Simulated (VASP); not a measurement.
# ErZn2 (P1) in VASP: single point with PBE

Aim: the single point of ErZn2 with PBE.

Everything below comes from runs of VASP 6.6.1. Logs are shortened: lines on timing, memory, paths and dates and some standing lists are left out, and cuts for length are marked.

## (1) The cell of the first run

The typed cell holds 3 atoms: a = 4.176 Å, b = 4.256 Å, c = 7.110 Å, α = 88.88°, β = 89.58°, γ = 120.10°.

## (2) Single point, PBE

INCAR reads:

```
SYSTEM = ErZn2
PREC = Accurate
ENCUT = 600
EDIFF = 1E-6
ISMEAR = -1
SIGMA = 0.15
LREAL = .False.
LASPH = .True.
NELM = 200
ALGO = Normal
ISIF = 2
LWAVE = .False.
LCHARG = .False.
GGA = PE
NBANDS = 30
GGA_COMPAT = .False.
LMAXMIX = 6
```

KPOINTS reads:

```
Automatic mesh
0
Gamma
  2 2 1
  0.5 0.5 0
```

POSCAR reads:

```
ErZn2
1.0
    4.1762840000     -0.0263130000      0.0159600000
   -2.1109310000      3.6948790000      0.0420990000
    0.0260630000      0.0944310000      7.1090710000
Er Zn
1 2
Direct
    0.3966510000      0.4304680000      0.7948350000
    0.7380300000      1.0868390000      1.0523660000
    1.0848910000      0.7689980000      1.5518410000
```

Potentials or basis: VASP PAW PBE potentials, release 64 (Er, Zn).

Command:

```
$ cat potpaw_PBE.64/Er/POTCAR potpaw_PBE.64/Zn/POTCAR > POTCAR
$ mpirun -np 1 vasp_std > vasp.out
```

OUTCAR:

```text
SYSTEM = ErZn2
   PREC = Accurate
   ENCUT = 600
   EDIFF = 1E-6
   ISMEAR = -1
   LREAL = .False.
   LASPH = .True.
   NELM = 200
   ISIF = 2
   GGA = PE

 ion  position               nearest neighbor table
   1  0.397  0.430  0.795-   3 2.93   2 2.97   3 3.00   3 3.03   2 3.07   2 3.09
   2  0.738  0.087  0.052-   1 2.97   1 3.07   1 3.09
   3  0.085  0.769  0.552-   1 2.93   1 3.00   1 3.03

  LATTYP: Found a triclinic cell.
 ALAT       =     4.2103955109
 B/A-ratio  =     0.9919251950
 C/A-ratio  =     1.6886171137
 COS(alpha) =     0.0074031449
 COS(beta)  =     0.0271590275
 COS(gamma) =     0.4850863383

  Lattice vectors:

 A1 = (  -2.0653530000,  -3.6685660000,  -0.0580590000)
 A2 = (  -4.1762840000,   0.0263130000,  -0.0159600000)
 A3 = (  -0.0260630000,  -0.0944310000,  -7.1090710000)

Analysis of symmetry for initial positions (statically):
=====================================================================
 Subroutine PRICEL returns:
 Original cell was already a primitive cell.

 Routine SETGRP: Setting up the symmetry group for a
 triclinic supercell.

 Subroutine GETGRP returns: Found  1 space group operations
 (whereof  1 operations were pure point group operations)
 out of a pool of  2 trial point group operations.

The static configuration has the point symmetry C_1 .

Analysis of symmetry for dynamics (positions and initial velocities):
=====================================================================
 Subroutine PRICEL returns:
 Original cell was already a primitive cell.

 Routine SETGRP: Setting up the symmetry group for a
 triclinic supercell.

 Subroutine GETGRP returns: Found  1 space group operations
 (whereof  1 operations were pure point group operations)
 out of a pool of  2 trial point group operations.

The dynamic configuration has the point symmetry C_1 .

 Subroutine INISYM returns: Found  1 space group operations
 (whereof  1 operations are pure point group operations),
 and found     1 'primitive' translations

----------------------------------------------------------------------------------------

                                     Primitive cell

[... 67 lines left out ...]
   ENCUT  =  600.0 eV  44.10 Ry    6.64 a.u.   8.34  8.50 14.20*2*pi/ulx,y,z
   NELM   =    200;   NELMIN=  2; NELMDL= -5     # of ELM steps
   EDIFF  = 0.1E-05   stopping-criterion for ELM
   LREAL  =      F    real-space projection
   EDIFFG = 0.1E-04   stopping-criterion for IOM
   NSW    =      0    number of steps for IOM
   IBRION =     -1    ionic relax: 0-MD 1-quasi-New 2-CG
   NFREE  =      0    steps in history (QN), initial steepest desc. (CG)
   ISIF   =      2    stress and relaxation
   ISYM   =      2    0-nonsym 1-usesym 2-fastsym
   POTIM  = 0.5000    time-step for ionic-motion
   TEBEG  =    0.0;   TEEND  =   0.0 temperature during run
   PSTRESS=    0.0 pullay stress
   NELECT =      46.0000    total number of electrons
   NUPDOWN=      -1.0000    fix difference up-down
   EMIN   =  10.00;   EMAX   =-10.00  energy-range for DOS
   EFERMI =   0.00;   METHOD = LEGACY
   ISMEAR =    -1;   SIGMA  =   0.15  broadening in eV -4-tet -1-fermi 0-gaus
   EFERMI_NEDOS =   21; number of points for ismear=-14 and -15
   IALGO  =     38    algorithm
   IMIX   =      4    mixing-type and parameters
     AMIX     =   0.40;   BMIX     =  1.00
     AMIX_MAG =   1.60;   BMIX_MAG =  1.00
  volume/ion in A,a.u.               =      36.43       245.83
  Fermi-wavevector in a.u.,A,eV,Ry     =   1.226903  2.318510 20.480711  1.505290
  Thomas-Fermi vector in A             =   2.361886
   LORBIT       =      0    0 simple, 1 ext, 2 COOP (PROOUT), +10 PAW based schemes
   GGA     = PE    functional components
   LHFCALC =     F    Hartree Fock is set to
   AEXX    =    0.0000 exact exchange contribution
   IVDW    =     0    specifies the selected vdW correction
   LEPSILON=     F    determine dielectric tensor
   LRPA    =     F    only Hartree local field effects (RPA)
 non-spin polarized calculation
  energy-cutoff  :      600.00
  volume of cell :      109.28
 maximum number of plane-waves:      3658
 NGX is ok and might be reduce to    36
   NGX = 17   NGY = 17   NGZ = 29

 number of electron      45.9999997 magnetization

 Free energy of the ion-electron system (eV)
  ---------------------------------------------------
  ext. energy  EPLUGINS =         0.00000000
  ---------------------------------------------------
  free energy    TOTEN  =        -4.93194952 eV

  energy without entropy =       -3.86756816  energy(sigma->0) =       -4.39975884

 E-fermi :   0.0097     XC(G=0):  -8.0401

 val. band max:       -0.0201348142   @ k =   0.2500   0.2500  -0.0000
 cond. band min:       0.1154625344   @ k =   0.2500   0.2500  -0.0000
 fundamental gap:      0.1355973487
 Fermi energy:         0.0096647358

 k-point     1 :       0.2500    0.2500   -0.0000
  band No.  band energies     occupation
      1     -48.4171      2.00000
      2     -22.8783      2.00000
      3     -22.8316      2.00000
      4     -22.7943      2.00000
      5      -7.1706      2.00000
      6      -7.1517      2.00000
[... 22 lines left out ...]
     29       2.5956      0.00000
     30       4.2443      0.00000

 k-point     2 :      -0.2500    0.2500    0.0000
  band No.  band energies     occupation
      1     -48.4184      2.00000
      2     -22.8840      2.00000
      3     -22.8048      2.00000
      4     -22.7628      2.00000
      5      -7.1765      2.00000
      6      -7.1439      2.00000
[... 22 lines left out ...]
     29       3.0206      0.00000
     30       4.3130      0.00000

------------------------ aborting loop because EDIFF is reached ----------------------------------------

  FORCE on cell =-STRESS in cart. coord.  units (eV):
  Direction    XX          YY          ZZ          XY          YZ          ZX
  --------------------------------------------------------------------------------------
  -------------------------------------------------------------------------------------
  Total       -1.2167834     -2.1225564      1.7108601     -0.9094743     -0.4400385      0.1303356
  in kB      -17.8390490    -31.1184293     25.0826214    -13.3336443     -6.4513283      1.9108279
  external PRESSURE =      -7.9582856 kB  Pullay stress =       0.0000000 kB

 VOLUME and BASIS-vectors are now :
 -----------------------------------------------------------------------------
  energy-cutoff  :      600.00
  volume of cell :      109.28
      direct lattice vectors                 reciprocal lattice vectors
     4.176284000 -0.026313000  0.015960000     0.240322916  0.137330338 -0.002705245
    -2.110931000  3.694879000  0.042099000     0.001725504  0.271671849 -0.003614989
     0.026063000  0.094431000  7.109071000    -0.000549748 -0.001917115  0.140692836

 POSITION                                       TOTAL-FORCE (eV/Angst)
 -----------------------------------------------------------------------------------
      0.76855      1.65515      5.67499         0.158670     -0.016738      0.142610
      2.90028      0.30638      0.38771         0.023805     -0.190465      0.649765
     -1.25439      2.89123      3.95681        -0.182475      0.207203     -0.792374
 -----------------------------------------------------------------------------------
    total drift:                               -0.001825      0.001757     -0.000532

  FREE ENERGIE OF THE ION-ELECTRON SYSTEM (eV)
  ---------------------------------------------------
  free  energy   TOTEN  =        -4.9319495200 eV

  energy  without entropy=       -3.8675681632  energy(sigma->0) =       -4.39975884
```

OSZICAR:

```text
N       E                     dE             d eps       ncg     rms          rms(c)
DAV:   1     0.338891342534E+03    0.33889E+03   -0.21270E+04   166   0.801E+03
DAV:   2     0.674766935117E+02   -0.27141E+03   -0.25454E+03   200   0.696E+02
DAV:   3     0.112653899640E+01   -0.66350E+02   -0.65670E+02   142   0.207E+02
[... 13 lines left out ...]
DAV: 106    -0.493195862385E+01    0.11936E-03   -0.39073E-04   208   0.506E-01    0.643E-01
DAV: 107    -0.493198522169E+01   -0.26598E-04   -0.97420E-05   216   0.190E-01    0.662E-01
DAV: 108    -0.493195292610E+01    0.32296E-04   -0.76652E-05   192   0.222E-01    0.653E-01
DAV: 109    -0.493195000513E+01    0.29210E-05   -0.76203E-06    78   0.801E-02    0.652E-01
DAV: 110    -0.493194952003E+01    0.48510E-06   -0.31468E-06   144   0.221E-02
   1 F= -.49319495E+01 E0= -.43997588E+01  d E =-.106438E+01
```

stdout:

```text
POSCAR found type information on POSCAR ErZn
 POSCAR found :  2 types and       3 ions
 scaLAPACK will be used
 LDA part: xc-table for (Slater+PW92), standard interpolation
 POSCAR, INCAR and KPOINTS ok, starting setup
 FFT: planning ... GRIDC
 FFT: planning ... GRID_SOFT
 FFT: planning ... GRID
 WAVECAR not read
 entering main loop
```

Run time: 2.4 min. Hardware: 1 thread of Intel Xeon Platinum 8488C (Sapphire Rapids), shared host; peak memory 0.27 GiB.

What came out:

| Item | Value |
| --- | --- |
| Free energy | -4.9319 eV |
| Pressure | -0.8 GPa |
| Largest force | 0.839 eV/Å |

Forces in eV/Å, atoms in the order of the input:
```
Er   0.159 -0.017  0.143
Zn   0.024 -0.190  0.650
Zn  -0.182  0.207 -0.792
```

Caveat: the k points lie up to 0.88 Å⁻¹ apart, too coarse for converged energies, forces and pressures; spin-orbit coupling is left out, which moves the levels of the heavy elements; semilocal functionals describe open f shells poorly, which spoils levels, moments and volumes. Spin polarisation is off, so any magnetic state and its effect on volume and gap are missing.
